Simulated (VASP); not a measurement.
Consider the following.

```
CELL_PARAMETERS angstrom
      0.00000     2.99958     2.99958
      2.99958     0.00000     2.99958
      2.99958     2.99958     0.00000
ATOMIC_POSITIONS crystal
  Cu 0.00000 0.00000 0.00000
  I  0.25000 0.25000 0.25000
```

Level of theory: revTPSS meta-GGA, VASP's PBE PAW potentials (set 64) (plane waves; VASP). Run with 520 eV cut-off, 9×9×9 Γ-centred mesh, tetrahedra with Blöchl corrections, potentials Cu I.

Unless said otherwise, spin-orbit coupling is left out, though it shifts the bands of the heavy elements here.

### Question
Tabulate the total density of states (states/eV per cell) against energy (eV; zero at the valence-band maximum or, without a gap, the Fermi level).

### Answer

```
E (eV) | DOS (states/eV)
    -9.94 |  0.00
    -9.34 |  0.00
    -8.74 |  0.00
    -8.14 |  0.00
    -7.54 |  0.00
    -6.82 |  0.00
    -6.22 |  0.00
    -5.62 | ##### 2.54
    -5.02 | # 0.63
    -4.42 | #### 2.05
    -3.82 | ####################### 12.6
    -3.22 |  0.00
    -2.50 |  0.00
    -1.90 | ############################## 16.2
    -1.30 | ######### 4.87
    -0.70 | #### 2.14
    -0.10 |  0.26
     0.50 |  0.00
     1.10 |  0.00
     1.70 |  0.01
     2.30 |  0.10
     3.02 | ## 1.32
     3.62 | #### 1.99
     4.22 | # 0.77
     4.82 | #### 2.29
```
The rows are values at single energies, not averages over the steps between them, so narrow peaks can be caught or missed and the column can't be summed to count electrons.

Within 2 eV below the valence-band maximum the largest weight inside VASP's projection spheres is Cu d.

The compound is CuI in the zinc blende structure. It was relaxed first.
